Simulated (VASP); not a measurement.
VASP runs on Ni3Si (L1_2) share one base input (PBE GGA, plane waves, VASP's PBE PAW potentials (set 64)) and change the settings named in each case.

File POSCAR:
```
Ni3Si
1
    3.5802000000     0.0000000000     0.0000000000
    0.0000000000     3.5802000000     0.0000000000
    0.0000000000     0.0000000000     3.5802000000
Si Ni
1 3
Direct
  0.0000000000   0.0000000000   0.0000000000
  0.0000000000   0.5000000000   0.5000000000
  0.5000000000   0.0000000000   0.5000000000
  0.5000000000   0.5000000000   0.0000000000
```

**INCAR**
```
SYSTEM = Ni3Si
PREC = Accurate; ENCUT = 400; LREAL = .FALSE.
LASPH = .TRUE.
EDIFF = 1E-6; NELM = 100; ALGO = Normal
LMAXMIX = 4
ISMEAR = 1; SIGMA = 0.1
GGA = PE
ISIF = 2
LWAVE = .FALSE.; LCHARG = .FALSE.
```

### KPOINTS
```
Automatic mesh
0
Gamma
8 8 8
0 0 0
```

POTCAR, in this order: Si Ni (PBE.64 set). Program: vasp_std.

```json
[
 {"change": "base run", "E(σ→0) (eV/atom)": "-5.8943", "−TS (eV)": "0.0014"},
 {"change": "ISMEAR = 0, NELECT = 33.5, SIGMA = 0.05", "E(σ→0) (eV/atom)": "(withheld)", "−TS (eV)": "(withheld)"},
 {"change": "ISMEAR = 0, NELECT = 33.9, SIGMA = 0.05", "E(σ→0) (eV/atom)": "-6.1364", "−TS (eV)": "-0.0034"},
 {"change": "ISMEAR = 0, NELECT = 33.98, SIGMA = 0.05", "E(σ→0) (eV/atom)": "-5.9430", "−TS (eV)": "-0.0021"},
 {"change": "ISMEAR = 0, NELECT = 34.02, SIGMA = 0.05", "E(σ→0) (eV/atom)": "-5.8456", "−TS (eV)": "-0.0027"},
 {"change": "ISMEAR = 0, NELECT = 34.1, SIGMA = 0.05", "E(σ→0) (eV/atom)": "-5.6497", "−TS (eV)": "-0.0034"},
 {"change": "ISMEAR = 0, NELECT = 34.5, SIGMA = 0.05", "E(σ→0) (eV/atom)": "-4.6421", "−TS (eV)": "-0.0022"}
]
```

Task: Some entries are withheld; supply them.

Result: 
- ISMEAR = 0, NELECT = 33.5, SIGMA = 0.05, E(σ→0) (eV/atom): -7.0849
- ISMEAR = 0, NELECT = 33.5, SIGMA = 0.05, −TS (eV): -0.0077

Charged cells carry a uniform compensating background. Their energies depend on the zero chosen for the average electrostatic potential, so the fall in energy as electrons are removed doesn't mean that the charged crystal is more stable.

Left out are runs that ran out of time, are held back, or changed the cell or the kind of run, fixed moments of cells without a moment, rows past the twelfth, gaps on odd meshes, pressures of charged cells and columns that move by less than the noise.

The compound is Ni3Si in the L1_2 structure. The cell was not relaxed at this level. The run is not spin-polarised, so no magnetic state was tried.
